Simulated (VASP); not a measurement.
# SnGeTe3 (R-3) in VASP: single point with PBE

Aim: the single point of SnGeTe3 with PBE.

Everything below comes from runs of VASP 6.6.1. Logs are shortened: lines on timing, memory, paths and dates and some standing lists are left out, and cuts for length are marked.

## (1) The structure

It takes space group R-3 (No. 148, trigonal). Conventional cell: a = 7.235 Å, b = 7.235 Å, c = 22.085 Å, α = 90.00°, β = 90.00°, γ = 120.00°. Sn (site symmetry 3) has 6 Te at 3.12 Å as nearest neighbours. Ge (site symmetry 3) is surrounded by 1 Ge at 2.47 Å and 3 Te at 2.62 Å. Around Te (site symmetry 1) lie 1 Ge at 2.62 Å.

The cell was built by a generator and needn't be a form met in nature.

## (2) Single point, PBE

Input file INCAR:

```
ALGO     = Fast           # electronic algorithm
EDIFF    = 1E-5           # SCF threshold, eV
ENCUT    = 520            # plane-wave cutoff, eV
GGA      = PE             # functional
ISIF     = 2              # what is computed and relaxed
ISMEAR   = 0              # smearing method
LASPH    = T              # aspherical terms in the spheres
LCHARG   = F              # write CHGCAR
LREAL    = Auto         
LWAVE    = F              # write WAVECAR
NELM     = 80             # most SCF steps
PREC     = Normal         # precision mode
SIGMA    = 0.15           # smearing width, eV
```

Input file KPOINTS:

```
k-points
0
Gamma
  4 4 4
```

Input file POSCAR:

```
SnGeTe3
1.0
    3.6175710000      2.0886060000      7.3616600000
   -3.6175710000      2.0886060000      7.3616600000
    0.0000000000     -4.1772110000      7.3616600000
Sn Ge Te
2 2 6
Direct
    0.6663460000      0.6663460000      0.6663460000
    0.3336540000      0.3336540000      0.3336540000
    0.9440790000      0.9440790000      0.9440790000
    0.0559210000      0.0559210000      0.0559210000
    0.5628710000      0.2527260000      0.9084980000
    0.2527260000      0.9084980000      0.5628710000
    0.4371290000      0.7472740000      0.0915020000
    0.7472740000      0.0915020000      0.4371290000
    0.9084980000      0.5628710000      0.2527260000
    0.0915020000      0.4371290000      0.7472740000
```

Potentials or basis: VASP PAW PBE potentials, release 64 (Sn_d, Ge_d, Te).

Run with:

```console
> cat potpaw_PBE.64/Sn_d/POTCAR potpaw_PBE.64/Ge_d/POTCAR potpaw_PBE.64/Te/POTCAR > POTCAR
> mpirun -np 1 vasp_std > vasp.out
```

OUTCAR:

```text
EDIFF = 1E-5
   ENCUT = 520
   GGA = PE
   ISIF = 2
   ISMEAR = 0
   LASPH = T
   LREAL = Auto
   NELM = 80
   PREC = Normal

 ion  position               nearest neighbor table
   1  0.666  0.666  0.666-   9 3.12   6 3.12   5 3.12   7 3.12  10 3.12   8 3.12
   2  0.334  0.334  0.334-  10 3.12   8 3.12   7 3.12   5 3.12   9 3.12   6 3.12
   3  0.944  0.944  0.944-   4 2.47   5 2.62   6 2.62   9 2.62
   4  0.056  0.056  0.056-   3 2.47   7 2.62   8 2.62  10 2.62
   5  0.563  0.253  0.908-   3 2.62   1 3.12   2 3.12
   6  0.253  0.908  0.563-   3 2.62   1 3.12   2 3.12
   7  0.437  0.747  0.092-   4 2.62   2 3.12   1 3.12
   8  0.747  0.092  0.437-   4 2.62   2 3.12   1 3.12
   9  0.908  0.563  0.253-   3 2.62   1 3.12   2 3.12
  10  0.092  0.437  0.747-   4 2.62   2 3.12   1 3.12

  LATTYP: Found a trigonal (rhomboedric) cell.
 ALAT       =     8.4642266581
 COS(alpha) =     0.6346664247

  Lattice vectors:

 A1 = (   3.6175710000,   2.0886060000,   7.3616600000)
 A2 = (  -3.6175710000,   2.0886060000,   7.3616600000)
 A3 = (   0.0000000000,  -4.1772110000,   7.3616600000)

Analysis of symmetry for initial positions (statically):
=====================================================================
 Subroutine PRICEL returns:
 Original cell was already a primitive cell.

 Routine SETGRP: Setting up the symmetry group for a
 trigonal (rhombohedral) supercell.

 Subroutine GETGRP returns: Found  6 space group operations
 (whereof  6 operations were pure point group operations)
 out of a pool of 12 trial point group operations.

The static configuration has the point symmetry S_6 .

Analysis of symmetry for dynamics (positions and initial velocities):
=====================================================================
 Subroutine PRICEL returns:
 Original cell was already a primitive cell.

 Routine SETGRP: Setting up the symmetry group for a
 trigonal (rhombohedral) supercell.

 Subroutine GETGRP returns: Found  6 space group operations
 (whereof  6 operations were pure point group operations)
 out of a pool of 12 trial point group operations.

The dynamic configuration has the point symmetry S_6 .

 Subroutine INISYM returns: Found  6 space group operations
 (whereof  6 operations are pure point group operations),
 and found     1 'primitive' translations

----------------------------------------------------------------------------------------

                                     Primitive cell
[... 106 lines left out ...]
   PSTRESS=    0.0 pullay stress
   NELECT =      92.0000    total number of electrons
   NUPDOWN=      -1.0000    fix difference up-down
   EMIN   =  10.00;   EMAX   =-10.00  energy-range for DOS
   EFERMI =   0.00;   METHOD = LEGACY
   ISMEAR =     0;   SIGMA  =   0.15  broadening in eV -4-tet -1-fermi 0-gaus
   EFERMI_NEDOS =   21; number of points for ismear=-14 and -15
   IALGO  =     68    algorithm
   IMIX   =      4    mixing-type and parameters
     AMIX     =   0.40;   BMIX     =  1.00
     AMIX_MAG =   1.60;   BMIX_MAG =  1.00
  volume/ion in A,a.u.               =      33.37       225.21
  Fermi-wavevector in a.u.,A,eV,Ry     =   1.065460  2.013428 15.445410  1.135206
  Thomas-Fermi vector in A             =   2.201013
   LORBIT       =      0    0 simple, 1 ext, 2 COOP (PROOUT), +10 PAW based schemes
   GGA     = PE    functional components
   LHFCALC =     F    Hartree Fock is set to
   AEXX    =    0.0000 exact exchange contribution
   IVDW    =     0    specifies the selected vdW correction
   LEPSILON=     F    determine dielectric tensor
   LRPA    =     F    only Hartree local field effects (RPA)
 non-spin polarized calculation
 RMM-DIIS sequential band-by-band and
 Gauss-broadening in eV      SIGMA  =   0.15
  energy-cutoff  :      520.00
  volume of cell :      333.73
 maximum number of plane-waves:      9069
   NGX = 31   NGY = 31   NGZ = 31

 number of electron      92.0000075 magnetization

 Free energy of the ion-electron system (eV)
  ---------------------------------------------------
  ext. energy  EPLUGINS =         0.00000000
  ---------------------------------------------------
  free energy    TOTEN  =       -37.00809088 eV

  energy without entropy =      -36.96808872  energy(sigma->0) =      -36.98808980

 E-fermi :   4.8793     XC(G=0):  -8.9371

 val. band max:        4.8650977679   @ k =   0.2500   0.2500   0.0000
 cond. band min:       4.9227078714   @ k =   0.5000  -0.0000  -0.2500
 fundamental gap:      0.0576101035
 Fermi energy:         4.8793323528

 k-point     1 :       0.0000    0.0000    0.0000
  band No.  band energies     occupation
      1     -20.1460      2.00000
      2     -20.0719      2.00000
      3     -20.0719      2.00000
      4     -20.0528      2.00000
      5     -20.0528      2.00000
      6     -20.0386      2.00000
[... 801 lines left out ...]
     54       8.1077      0.00000
     55       8.4011      0.00000

------------------------ aborting loop because EDIFF is reached ----------------------------------------

  FORCE on cell =-STRESS in cart. coord.  units (eV):
  Direction    XX          YY          ZZ          XY          YZ          ZX
  --------------------------------------------------------------------------------------
  -------------------------------------------------------------------------------------
  Total        0.1959474      0.1959474     -0.3314466     -0.0000002     -0.0000000      0.0000000
  in kB        0.9406965      0.9406966     -1.5911960     -0.0000008     -0.0000001      0.0000000
  external PRESSURE =       0.0967323 kB  Pullay stress =       0.0000000 kB

 VOLUME and BASIS-vectors are now :
 -----------------------------------------------------------------------------
  energy-cutoff  :      520.00
  volume of cell :      333.73
      direct lattice vectors                 reciprocal lattice vectors
     3.617571000  2.088606000  7.361660000     0.138214288  0.079798053  0.045279639
    -3.617571000  2.088606000  7.361660000    -0.138214288  0.079798053  0.045279639
     0.000000000 -4.177211000  7.361660000     0.000000000 -0.159596107  0.045279650

 POSITION                                       TOTAL-FORCE (eV/Angst)
 -----------------------------------------------------------------------------------
      0.00000      0.00000     14.71624        -0.000000      0.000000      0.006885
      0.00000      0.00000      7.36874        -0.000000     -0.000000     -0.006885
      0.00000      0.00000     20.84997        -0.000000     -0.000000     -0.013048
      0.00000      0.00000      1.23501        -0.000000      0.000000      0.013048
      1.12197     -2.09153     12.69220         0.000692     -0.010263     -0.012113
     -2.37230      0.07411     12.69220        -0.009234      0.004532     -0.012113
     -1.12197      2.09153      9.39278        -0.000692      0.010263      0.012113
      2.37230     -0.07411      9.39278         0.009234     -0.004532      0.012113
      1.25033      2.01742     12.69220         0.008542      0.005731     -0.012113
     -1.25033     -2.01742      9.39278        -0.008542     -0.005731      0.012113
 -----------------------------------------------------------------------------------
    total drift:                               -0.000000      0.000000     -0.000000

  FREE ENERGIE OF THE ION-ELECTRON SYSTEM (eV)
  ---------------------------------------------------
  free  energy   TOTEN  =       -37.0080908761 eV

  energy  without entropy=      -36.9680887164  energy(sigma->0) =      -36.98808980
```

stdout:

```text
POSCAR found type information on POSCAR SnGeTe
 POSCAR found :  3 types and      10 ions
 scaLAPACK will be used
 LDA part: xc-table for (Slater+PW92), standard interpolation
 POSCAR, INCAR and KPOINTS ok, starting setup
 FFT: planning ... GRIDC
 FFT: planning ... GRID_SOFT
 FFT: planning ... GRID
 WAVECAR not read
 entering main loop
```

Run time: 3.5 min. Hardware: 1 thread of AMD EPYC 7R13 (Zen 3), shared host; peak memory 0.39 GiB.

Results:

```
Free energy            : -37.0081 eV
Pressure               : 0.0 GPa
Largest force          : 0.016 eV/Å
Band gap on the k mesh : none (metal or under the smearing width)
```

Forces in eV/Å, atoms in the order of the input:
```
Sn   0.000  0.000  0.007
Sn   0.000  0.000 -0.007
Ge   0.000  0.000 -0.013
Ge   0.000  0.000  0.013
Te   0.001 -0.010 -0.012
Te  -0.009  0.005 -0.012
Te  -0.001  0.010  0.012
Te   0.009 -0.005  0.012
Te   0.009  0.006 -0.012
Te  -0.009 -0.006  0.012
```

Spin-orbit coupling is left out, which matters for the levels of Te.
